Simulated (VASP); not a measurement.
# Gap of PbO (Litharge), level by level, part 2 of 7

Wanted: bands and gap of PbO (Litharge) from one functional after another. LASPH is on for some levels and off for others; the table marks which. The start is a cell from a database of measured crystal structures.

VASP 6.6.1, plane waves and PAW; the level of theory is named at each step.

Still holding for the runs below: Spin-orbit coupling is off here; it can split and shift levels that hold much weight on Pb by tenths of an eV or more.

So far, least gap on mesh and path (eV): step 2 (bands, level LDA, k 4×4×3) 1.20.

## 3. Bands with PBEsol, k 4×4×3

This step: PBEsol; plane waves and PAW (Pb_d, O) (VASP 6.6.1).

PBEsol restores the gradient expansion of exchange and is tuned for the cells of solids.

The input, INCAR:

```
SYSTEM = PbO
PREC = Accurate
ENCUT = 520
EDIFF = 1E-06
NELM = 100
ISMEAR = 0
SIGMA = 0.02
LREAL = .FALSE.
ALGO = Normal
GGA = PS
NBANDS = 34
LORBIT = 11
LWAVE = .FALSE.
LCHARG = .FALSE.
KPAR = 4
NCORE = 2
```

The input, POSCAR:

```
PbO
1.0
    3.9776877762      0.0000000000      0.0000000000
    0.0000000000      3.9776877762      0.0000000000
    0.0000000000      0.0000000000      5.0259000000
Pb O
2 2
Direct
    0.0000000000      0.5000000000      0.7655000000
    0.5000000000      0.0000000000      0.2345000000
    0.5000000000      0.5000000000      0.0000000000
    0.0000000000      0.0000000000      0.0000000000
```

The input, KPOINTS:

```
Automatic mesh
0
Gamma
4 4 3
0 0 0
```

The input, KPOINTS_OPT:

```
Line mode
16
Line-mode
Reciprocal
  0.00000000   0.00000000   0.00000000 GAMMA
  0.00000000   0.50000000   0.00000000 X

  0.00000000   0.50000000   0.00000000 X
  0.50000000   0.50000000   0.00000000 M

  0.50000000   0.50000000   0.00000000 M
  0.00000000   0.00000000   0.00000000 GAMMA

  0.00000000   0.00000000   0.00000000 GAMMA
  0.00000000   0.00000000   0.50000000 Z

  0.00000000   0.00000000   0.50000000 Z
  0.00000000   0.50000000   0.50000000 R

  0.00000000   0.50000000   0.50000000 R
  0.50000000   0.50000000   0.50000000 A

  0.50000000   0.50000000   0.50000000 A
  0.00000000   0.00000000   0.50000000 Z

  0.00000000   0.50000000   0.00000000 X
  0.00000000   0.50000000   0.50000000 R

  0.50000000   0.50000000   0.00000000 M
  0.50000000   0.50000000   0.50000000 A
```

The projector-augmented-wave data sets are Pb_d and O (PBE family, release 64).

On the command line:

```
$ mpirun -np 8 vasp_std
```

Numbers of over 12 decimals in the logs are rounded to 6 here.

Log:

```text
[banner, memory and clock lines left out]
running    8 mpi-ranks, on    1 nodes
 distrk:  each k-point on    2 cores,    4 groups
 distr:  one band on    2 cores,    1 groups

 POSCAR found type information on POSCAR PbO
 POSCAR found :  2 types and       4 ions
 [... a notice as in an earlier step ...]

 LDA part: xc-table for (Slater+PW92), standard interpolation
 POSCAR, INCAR and KPOINTS ok, starting setup
 FFT: planning ... GRIDC
 FFT: planning ... GRID_SOFT
 FFT: planning ... GRID
 WAVECAR not read
 entering main loop
       N       E                     dE             d eps       ncg     rms          rms(c)
DAV:   1     0.463450598279E+03    0.46345E+03   -0.18973E+04   816   0.141E+03
DAV:   2     0.312367841641E+02   -0.43221E+03   -0.40429E+03   824   0.393E+02
DAV:   3    -0.243363517827E+02   -0.55573E+02   -0.53885E+02   968   0.154E+02
DAV:   4    -0.268678357790E+02   -0.25315E+01   -0.25203E+01   968   0.340E+01
DAV:   5    -0.269538506486E+02   -0.86015E-01   -0.85988E-01  1128   0.662E+00    0.114E+01
DAV:   6    -0.230918738601E+02    0.38620E+01   -0.17767E+01  1246   0.311E+01    0.520E+00
DAV:   7    -0.229129226464E+02    0.17895E+00   -0.22849E+00  1022   0.937E+00    0.240E+00
DAV:   8    -0.228737577307E+02    0.39165E-01   -0.47368E-01   920   0.376E+00    0.826E-01
DAV:   9    -0.228642672860E+02    0.94904E-02   -0.39230E-02  1302   0.136E+00    0.261E-01
DAV:  10    -0.228650699349E+02   -0.80265E-03   -0.90413E-03  1038   0.600E-01    0.742E-02
DAV:  11    -0.228649060820E+02    0.16385E-03   -0.97568E-04  1362   0.244E-01    0.483E-02
DAV:  12    -0.228648844515E+02    0.21630E-04   -0.12087E-04  1224   0.862E-02    0.141E-02
DAV:  13    -0.228648820277E+02    0.24238E-05   -0.27597E-05  1024   0.317E-02    0.736E-03
DAV:  14    -0.228648814944E+02    0.53332E-06   -0.28801E-06   872   0.109E-02
   1 F= -.22864881E+02 E0= -.22864881E+02  d E =-.325313E-27
 Start KPOINTS_OPT (optional k-point list driver)
k-point batch [1-12\144]
       N       E                     dE             ncg
DAV:   1     0.291602652495E+04   -0.12428E+04      816
DAV:   2    -0.222353142631E+04   -0.51396E+04      840
DAV:   3    -0.289037734659E+04   -0.66685E+03      944
DAV:   4    -0.292398008154E+04   -0.33603E+02     1008
DAV:   5    -0.292514784439E+04   -0.11678E+01     1104
DAV:   6    -0.292519445937E+04   -0.46615E-01     1120
DAV:   7    -0.292519587385E+04   -0.14145E-02     1152
DAV:   8    -0.292519588155E+04   -0.77025E-05     1014
DAV:   9    -0.292519588170E+04   -0.14733E-06      718
[...]
k-point batch [133-144\144]
       N       E                     dE             ncg
DAV:   1     0.269191143198E+04   -0.14481E+05      816
DAV:   2    -0.229145954102E+04   -0.49834E+04      824
DAV:   3    -0.291595535197E+04   -0.62450E+03      994
DAV:   4    -0.294370911847E+04   -0.27754E+02     1008
DAV:   5    -0.294469643126E+04   -0.98731E+00     1110
DAV:   6    -0.294473405113E+04   -0.37620E-01     1096
DAV:   7    -0.294473533380E+04   -0.12827E-02     1172
DAV:   8    -0.294473534211E+04   -0.83120E-05     1030
DAV:   9    -0.294473534224E+04   -0.13259E-06      670
```

It took 36 s on 8 MPI ranks of Intel Xeon Platinum 8375C at 2.90GHz (Ice Lake), shared host; peak memory 1.5 GiB.

OUTCAR, selected parts (step 3):

```text
 Found     12 irreducible k-points:

   NELECT =      40.0000    total number of electrons

 E-fermi :   5.1085

 k-point     1 :       0.0000    0.0000    0.0000
  band No.  band energies     occupation
    ...
     16       0.6142      2.00000
     17       3.2464      2.00000
     18       3.2607      2.00000
     19       3.2607      2.00000
     20       4.9603      2.00000
     21       7.2583      0.00000
     22      10.3034      0.00000
     23      10.6520      0.00000
     24      10.6520      0.00000
     25      11.5284      0.00000
    ...

 k-point     2 :       0.2500    0.0000    0.0000
  band No.  band energies     occupation
    ...
     16       0.9836      2.00000
     17       2.4390      2.00000
     18       2.8497      2.00000
     19       2.9932      2.00000
     20       4.7879      2.00000
     21       8.4658      0.00000
     22       8.5280      0.00000
     23      10.3776      0.00000
     24      10.9703      0.00000
     25      11.1945      0.00000
    ...

  Total        0.5001845      0.5001845      0.4794083      0.0000000     -0.0000000      0.0000000
  in kB       10.0777966     10.0777966      9.6591946      0.0000000     -0.0000000      0.0000000
  external PRESSURE =       9.9382626 kB  Pullay stress =       0.0000000 kB

 POSITION                                       TOTAL-FORCE (eV/Angst)
 -----------------------------------------------------------------------------------
      0.00000      1.98884      3.84733         0.000000     -0.000000     -0.177445
      1.98884      0.00000      1.17857        -0.000000     -0.000000      0.177445
      1.98884      1.98884      0.00000        -0.000000      0.000000      0.000000
      0.00000      0.00000      0.00000        -0.000000     -0.000000      0.000000
 -----------------------------------------------------------------------------------
    total drift:                                0.000000      0.000000     -0.000000

  FREE ENERGIE OF THE ION-ELECTRON SYSTEM (eV)
  ---------------------------------------------------
  free  energy   TOTEN  =       -22.8648814944 eV

  energy  without entropy=      -22.8648814944  energy(sigma->0) =      -22.86488149

 total charge
# of ion       s       p       d       tot
------------------------------------------
    1        1.365   0.635   9.880  11.880
    2        1.365   0.635   9.880  11.880
    3        1.574   3.378   0.000   4.952
    4        1.574   3.378   0.000   4.952
--------------------------------------------------
tot          5.879   8.025  19.760  33.664

[... 9 parts as in an earlier step ...]

[... 5 further parts left out ...]
```

The PAW data sets were made with PBE, which is usual practice but a small mismatch for other functionals.

This step gave:

* free energy (TOTEN): -22.86 eV
* Fermi energy: 5.109 eV
* pressure: 0.9938 GPa
* least direct gap on mesh and path: 2.220 eV
* least direct gap at k: 0, 0, 0.1667

The electronic bands at the labelled points (eV, zero at the valence-band top; v1 is the highest filled band, c1 the lowest empty one):

```csv
point,v4,v3,v2,v1,c1,c2,c3,c4
Γ,-1.73,-1.72,-1.72,-0.02,2.28,5.33,5.67,5.67
0.47 of the way,-2.50,-2.08,-1.94,-0.14,3.41,3.65,5.44,5.95
X,-3.08,-3.08,-1.66,-1.66,3.35,3.35,6.47,6.47
0.53 of the way,-2.13,-2.13,-1.43,-1.43,2.40,2.40,5.38,5.38
M,-1.65,-1.65,-1.08,-1.08,1.20,1.20,5.22,5.22
0.53 of the way,-2.84,-2.69,-1.33,-0.37,3.29,3.51,4.70,4.95
Γ,-1.73,-1.72,-1.72,-0.02,2.28,5.33,5.67,5.67
0.53 of the way,-1.75,-1.73,-1.73,-0.40,1.90,4.51,4.51,4.83
Z,-1.77,-1.74,-1.74,-0.94,1.82,4.01,4.01,4.21
0.53 of the way,-2.43,-2.20,-1.16,-0.92,2.26,3.10,4.72,6.66
R,-3.05,-3.05,-0.99,-0.99,3.03,3.03,6.33,6.33
0.47 of the way,-1.89,-1.89,-1.41,-1.41,3.36,3.36,4.69,4.69
A,-2.23,-2.23,-1.08,-1.08,3.46,3.46,4.66,4.66
0.53 of the way,-2.97,-1.55,-1.33,-1.02,2.35,3.64,3.75,6.61
Z,-1.77,-1.74,-1.74,-0.94,1.82,4.01,4.01,4.21
jump to X,-3.08,-3.08,-1.66,-1.66,3.35,3.35,6.47,6.47
0.53 of the way,-3.06,-3.06,-1.25,-1.25,3.17,3.17,6.49,6.49
R,-3.05,-3.05,-0.99,-0.99,3.03,3.03,6.33,6.33
jump to M,-1.65,-1.65,-1.08,-1.08,1.20,1.20,5.22,5.22
0.53 of the way,-1.98,-1.98,-1.08,-1.08,2.12,2.12,5.52,5.52
A,-2.23,-2.23,-1.08,-1.08,3.46,3.46,4.66,4.66
```

Of the projections kept (Pb, O), the largest for each band there, as a share of the weight inside these atoms' spheres; weight between the spheres isn't counted:

```csv
point,v4,v3,v2,v1,c1,c2,c3,c4
Γ,O 0.93,O 0.91,O 0.91,O 0.61,Pb 0.82,Pb 0.94,Pb 0.65,Pb 0.65
X,O 0.81,O 0.81,O 0.61,O 0.61,Pb 0.57,Pb 0.57,Pb 0.56,Pb 0.56
M,Pb 0.57,Pb 0.57,O 0.97,O 0.97,Pb 0.83,Pb 0.83,Pb 0.87,Pb 0.87
Γ,O 0.93,O 0.91,O 0.91,O 0.61,Pb 0.82,Pb 0.94,Pb 0.65,Pb 0.65
Z,O 0.92,O 0.90,O 0.90,O 0.78,Pb 0.91,Pb 0.92,Pb 0.92,Pb 0.87
R,O 0.81,O 0.81,O 0.69,O 0.69,O 0.59,O 0.59,Pb 0.84,Pb 0.84
```

Force by atom:

```csv
atom,x (eV/Å),y (eV/Å),z (eV/Å),size
Pb1,0.000,0.000,-0.177,0.177
Pb2,0.000,0.000,0.177,0.177
O3,0.000,0.000,0.000,0.000
O4,0.000,0.000,0.000,0.000
```

The gap is 1.20 eV, indirect. That is the gap of LDA again; the cost is about the same.

## 4. Bands with PBE, k 4×4×3

This step: PBE; plane waves and PAW (Pb_d, O) (VASP 6.6.1).

PBE, the usual starting point, adds the gradient of the density.

INCAR: that of step 3 with these lines changed.

```diff
@@ -9,3 +9,3 @@
 ALGO = Normal
-GGA = PS
+GGA = PE
 NBANDS = 34
```

POSCAR is that of step 3.

KPOINTS is that of step 3.

KPOINTS_OPT is that of step 3.

On the command line:

```
$ mpirun -np 8 vasp_std
```

Log:

```text
[banner, memory and clock lines left out]
running    8 mpi-ranks, on    1 nodes
[...]
LDA part: xc-table for (Slater+PW92), standard interpolation
 POSCAR, INCAR and KPOINTS ok, starting setup
[...]
entering main loop
       N       E                     dE             d eps       ncg     rms          rms(c)
DAV:   1     0.466771972641E+03    0.46677E+03   -0.19008E+04   816   0.141E+03
DAV:   2     0.324891301914E+02   -0.43428E+03   -0.40565E+03   832   0.395E+02
DAV:   3    -0.234402930922E+02   -0.55929E+02   -0.54327E+02   960   0.155E+02
DAV:   4    -0.259552117783E+02   -0.25149E+01   -0.25042E+01   968   0.341E+01
[...]
DAV:  12    -0.214089863224E+02    0.18475E-04   -0.17629E-04  1206   0.101E-01    0.186E-02
DAV:  13    -0.214089841527E+02    0.21697E-05   -0.39714E-05   912   0.348E-02    0.822E-03
DAV:  14    -0.214089831804E+02    0.97231E-06   -0.31976E-06   942   0.143E-02
   1 F= -.21408983E+02 E0= -.21408983E+02  d E =-.304831E-24
 Start KPOINTS_OPT (optional k-point list driver)
k-point batch [1-12\144]
       N       E                     dE             ncg
DAV:   1     0.299404927112E+04   -0.11647E+04      816
DAV:   2    -0.215426520677E+04   -0.51483E+04      840
DAV:   3    -0.282556909588E+04   -0.67130E+03      940
DAV:   4    -0.285920996058E+04   -0.33641E+02     1000
DAV:   5    -0.286037650699E+04   -0.11665E+01     1112
DAV:   6    -0.286042309188E+04   -0.46585E-01     1128
DAV:   7    -0.286042432784E+04   -0.12360E-02     1152
DAV:   8    -0.286042433593E+04   -0.80835E-05     1032
DAV:   9    -0.286042433607E+04   -0.14134E-06      718
[...]
k-point batch [133-144\144]
       N       E                     dE             ncg
DAV:   1     0.277036977194E+04   -0.14403E+05      816
DAV:   2    -0.221960810933E+04   -0.49900E+04      816
DAV:   3    -0.285077603378E+04   -0.63117E+03     1004
DAV:   4    -0.287874506864E+04   -0.27969E+02     1008
DAV:   5    -0.287973757198E+04   -0.99250E+00     1128
DAV:   6    -0.287977353205E+04   -0.35960E-01     1062
DAV:   7    -0.287977512449E+04   -0.15924E-02     1210
DAV:   8    -0.287977513273E+04   -0.82335E-05      986
DAV:   9    -0.287977513288E+04   -0.14990E-06      690
```

Run time: 34 s. Hardware: 8 MPI ranks; peak memory 1.5 GiB.

From OUTCAR (step 4):

```text
  Total        2.5946667      2.5946667      2.1434003      0.0000000      0.0000000      0.0000000
  in kB       52.2777563     52.2777563     43.1855695      0.0000000      0.0000000      0.0000000
  external PRESSURE =      49.2470274 kB  Pullay stress =       0.0000000 kB

 POSITION                                       TOTAL-FORCE (eV/Angst)
 -----------------------------------------------------------------------------------
      0.00000      1.98884      3.84733         0.000000      0.000000     -0.512015
      1.98884      0.00000      1.17857        -0.000000      0.000000      0.512015
      1.98884      1.98884      0.00000         0.000000     -0.000000      0.000000
      0.00000      0.00000      0.00000         0.000000      0.000000      0.000000
 -----------------------------------------------------------------------------------
    total drift:                                0.000000      0.000000     -0.000000

  FREE ENERGIE OF THE ION-ELECTRON SYSTEM (eV)
  ---------------------------------------------------
  free  energy   TOTEN  =       -21.4089831804 eV

  energy  without entropy=      -21.4089831804  energy(sigma->0) =      -21.40898318

[... 2 parts as in an earlier step ...]

[... 1 further part left out ...]
[key lines of the parts left out:]
E-fermi :   5.2819
```

At this level the cell is under a pressure of 4.9 GPa, so at these settings it is away from equilibrium.

The electronic bands at the labelled points (eV, zero at the valence-band top; v1 is the highest filled band, c1 the lowest empty one):

```csv
point,v4,v3,v2,v1,c1,c2,c3,c4
Γ,-1.73,-1.71,-1.71,-0.01,2.35,5.42,5.69,5.69
0.47 of the way,-2.48,-2.07,-1.93,-0.15,3.46,3.70,5.52,5.97
X,-3.06,-3.06,-1.65,-1.65,3.40,3.40,6.54,6.54
0.53 of the way,-2.12,-2.12,-1.43,-1.43,2.45,2.45,5.44,5.44
M,-1.65,-1.65,-1.08,-1.08,1.26,1.26,5.31,5.31
0.53 of the way,-2.82,-2.67,-1.33,-0.38,3.34,3.58,4.75,5.00
Γ,-1.73,-1.71,-1.71,-0.01,2.35,5.42,5.69,5.69
0.53 of the way,-1.75,-1.72,-1.72,-0.41,2.00,4.55,4.55,4.90
Z,-1.77,-1.74,-1.74,-0.94,1.93,4.06,4.06,4.27
0.53 of the way,-2.42,-2.18,-1.16,-0.93,2.32,3.18,4.77,6.70
R,-3.02,-3.02,-1.00,-1.00,3.08,3.08,6.37,6.37
0.47 of the way,-1.88,-1.88,-1.41,-1.41,3.41,3.41,4.74,4.74
A,-2.22,-2.22,-1.08,-1.08,3.49,3.49,4.73,4.73
0.53 of the way,-2.95,-1.55,-1.33,-1.03,2.43,3.71,3.79,6.66
Z,-1.77,-1.74,-1.74,-0.94,1.93,4.06,4.06,4.27
jump to X,-3.06,-3.06,-1.65,-1.65,3.40,3.40,6.54,6.54
0.53 of the way,-3.04,-3.04,-1.25,-1.25,3.22,3.22,6.52,6.52
R,-3.02,-3.02,-1.00,-1.00,3.08,3.08,6.37,6.37
jump to M,-1.65,-1.65,-1.08,-1.08,1.26,1.26,5.31,5.31
0.53 of the way,-1.98,-1.98,-1.08,-1.08,2.17,2.17,5.59,5.59
A,-2.22,-2.22,-1.08,-1.08,3.49,3.49,4.73,4.73
```

Of the projections kept (Pb, O), the largest for each band there, as a share of the weight inside these atoms' spheres; weight between the spheres isn't counted:

```csv
point,v4,v3,v2,v1,c1,c2,c3,c4
Γ,O 0.93,O 0.91,O 0.91,O 0.61,Pb 0.82,Pb 0.95,Pb 0.66,Pb 0.66
X,O 0.81,O 0.81,O 0.61,O 0.61,Pb 0.58,Pb 0.58,Pb 0.57,Pb 0.57
M,Pb 0.57,Pb 0.57,O 0.97,O 0.97,Pb 0.84,Pb 0.84,Pb 0.86,Pb 0.86
Γ,O 0.93,O 0.91,O 0.91,O 0.61,Pb 0.82,Pb 0.95,Pb 0.65,Pb 0.65
Z,O 0.93,O 0.90,O 0.90,O 0.78,Pb 0.91,Pb 0.92,Pb 0.92,Pb 0.88
R,O 0.81,O 0.81,O 0.69,O 0.69,O 0.58,O 0.58,Pb 0.84,Pb 0.84
```

The gap is 1.26 eV, indirect. Against LDA that is +0.06 eV; the cost is about the same.

[end of part 2 of 7]

[Lines on the potential files, build, host, timing and source positions are cut from VASP's logs without a mark.]

[Logs are printed without paths, hosts, clocks, repeated set-up lines and the standing remarks that a program may print on its own settings, such as how far it seeks lower states.]

[Hosts, paths, dates, database ids (printed as entryN), source tags and the programs' standing remarks are cut or masked in the printed files.]

[A measured line is paired with the nearest computed mode of its activity, which favours agreement.]

[In band tables of VASP the shares of atoms and orbitals are scaled to a sum of 1 inside the atoms' spheres.]
